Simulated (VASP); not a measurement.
OSZICAR of a VASP run on MoSi2 (MoSi2 type):

OSZICAR:
```
       N       E                     dE             d eps       ncg     rms          rms(c)
DAV:   1     0.109321211094E+03    0.10932E+03   -0.11082E+04  4898   0.131E+03
DAV:   2    -0.214319667415E+02   -0.13075E+03   -0.12900E+03  6108   0.322E+02
DAV:   3    -0.240280587667E+02   -0.25961E+01   -0.25753E+01  6500   0.413E+01
DAV:   4    -0.240404752310E+02   -0.12416E-01   -0.12414E-01  5744   0.336E+00
DAV:   5    -0.240405872994E+02   -0.11207E-03   -0.11206E-03  6563   0.289E-01    0.214E+01
DAV:   6    -0.232835181779E+02    0.75707E+00   -0.74504E+00  5772   0.187E+01    0.473E+00
DAV:   7    -0.231531090392E+02    0.13041E+00   -0.11474E+00  5557   0.682E+00    0.447E+00
DAV:   8    -0.231183273816E+02    0.34782E-01   -0.12427E-01  5863   0.294E+00    0.513E-01
DAV:   9    -0.231175870995E+02    0.74028E-03   -0.27984E-03  6066   0.468E-01    0.255E-01
DAV:  10    -0.231175317841E+02    0.55315E-04   -0.72661E-04  5968   0.247E-01    0.612E-02
DAV:  11    -0.231175216341E+02    0.10150E-04   -0.15052E-04  5786   0.961E-02    0.258E-02
DAV:  12    -0.231175207178E+02    0.91633E-06   -0.14625E-05  5828   0.261E-02    0.699E-03
DAV:  13    -0.231175199102E+02    0.80760E-06   -0.18835E-06  6031   0.122E-02    0.143E-03
DAV:  14    -0.231175198506E+02    0.59541E-07   -0.37724E-08  3236   0.170E-03
   1 F= -.23117520E+02 E0= -.23117300E+02  d E =-.660597E-03
```

**Question.** Which electronic solver shows in the log?

**Answer.** It is blocked Davidson (ALGO = Normal, or the opening steps of other solvers). The INCAR had ALGO = Normal.

**Question.** Can the final energy be trusted as converged?

**Answer.** The calculation finished and met its thresholds. It stopped with EDIFF = 1E-7, NELM = 100 (PBE GGA, plane waves, VASP's PBE PAW potentials (set 64)).

The compound is MoSi2 in the MoSi2 type structure. This cell was strained or had an atom moved on purpose.
